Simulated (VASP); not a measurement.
VASP runs on PtS2 (1T layered) share one base input (PBE GGA, plane waves, VASP's PBE PAW potentials (set 64)) and change the settings named in each case.

File KPOINTS:
```
Automatic mesh
0
Gamma
6 6 4
0 0 0
```

### POSCAR
```
PtS2
3.61080
  0.5000000000  -0.8660255345   0.0000000000
  0.5000000000   0.8660255345   0.0000000000
  0.0000000000   0.0000000000   1.4237288136
Pt S
1 2
Cart
  0.0000000000   0.0000000000   0.0000000000
  0.5000000000   0.2886757555   0.3274576271
  0.5000000000  -0.2886757555   1.0962711864
```

### INCAR
```
ALGO  =  Normal
EDIFF  =  1E-6
ENCUT  =  400
GGA  =  PE
ISIF  =  2
ISMEAR  =  0
LASPH  =  .TRUE.
LCHARG  =  .FALSE.
LMAXMIX  =  6
LREAL  =  .FALSE.
LWAVE  =  .FALSE.
NELM  =  100
PREC  =  Accurate
SIGMA  =  0.05
SYSTEM  =  PtS2
```

POTCAR, in this order: Pt S (PBE.64 set). Program: vasp_std.

| change | E(σ→0) (eV/atom) | pressure (GPa) | largest force (eV/Å) | gap on the mesh (eV) | −TS (eV) | electronic steps |
|---|---|---|---|---|---|---|
| base run | -5.1367 | 1.17 | 0.200 | 0.89 | 0.0000 | 14 |
| AMIX = 1.0, BMIX = 1.0, IMIX = 4 | -5.1367 | 1.14 | 0.200 | 0.89 | 0.0000 | 16 |
| AMIX = 0.2, BMIX = 1.0, IMIX = 1 | -5.1367 | 1.23 | 0.200 | 0.89 | 0.0000 | 26 |
| AMIX = 0.05, BMIX = 3.0, IMIX = 4 | -5.1367 | 1.07 | 0.200 | 0.89 | 0.0000 | 33 |
| AMIX = 0.2, BMIX = 1.0, IMIX = 4 | -5.1367 | 1.17 | 0.200 | 0.89 | 0.0000 | 15 |
| AMIX = 1.0, BMIX = 1.0, IMIX = 1 (not converged) | -120.5469 | 1393.98 | 56.911 | 0.00 | -0.0053 | 100 |
 Unless said otherwise, spin-orbit coupling is left out, though it shifts the bands of the heavy elements here.

Left out are runs that ran out of time, are held back, or changed the cell or the kind of run, fixed moments of cells without a moment, rows past the twelfth, gaps on odd meshes, pressures of charged cells and columns that move by less than the noise.

The compound is PtS2 in the 1T layered structure. The cell was not relaxed at this level, forces remain on its atoms. Mixing changes the path to self-consistency, not the solution: the spread in pressure among the converged runs is error left over at this EDIFF, and the values of the unconverged run have no physical meaning.
